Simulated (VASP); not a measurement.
Calculation: SCAN meta-GGA, VASP's PBE PAW potentials (set 64) (plane waves; VASP 6.6.1).

VASP ran on this input.

POSCAR:
```
LiI
1
    0.0000000000     2.9240719876     2.9240719876
    2.9240719876     0.0000000000     2.9240719876
    2.9240719876     2.9240719876     0.0000000000
Li I
1 1
Direct
  0.0000000000   0.0000000000   0.0000000000
  0.5000000000   0.5000000000   0.5000000000
```

**INCAR**
```
SYSTEM = LiI
PREC = Accurate
ENCUT = 520
EDIFF = 1E-7
NELM = 100
ALGO = Normal
LREAL = .FALSE.
LASPH = .TRUE.
ISMEAR = 0
SIGMA = 0.05
METAGGA = SCAN
LMIXTAU = .TRUE.
LMAXMIX = 4
LWAVE = .FALSE.
LCHARG = .FALSE.
ISIF = 2
```

**KPOINTS**
```
Automatic mesh
0
Gamma
8 8 8
0 0 0
```

POTCAR, in this order: Li_sv I (PBE.64 set). Program: vasp_std.

Q: What will the output report for the number of irreducible k-points (NKPTS), largest plane-wave count, number of space-group operations, FFT grid (NGX, NGY, NGZ)?

A: 
- number of irreducible k-points (NKPTS): 29
- largest plane-wave count: 1365
- number of space-group operations: 48
- FFT grid (NGX, NGY, NGZ): 32 × 32 × 32

The compound is LiI in the rock salt structure. This cell is one point of a volume scan, at 0.94 of the reference volume.
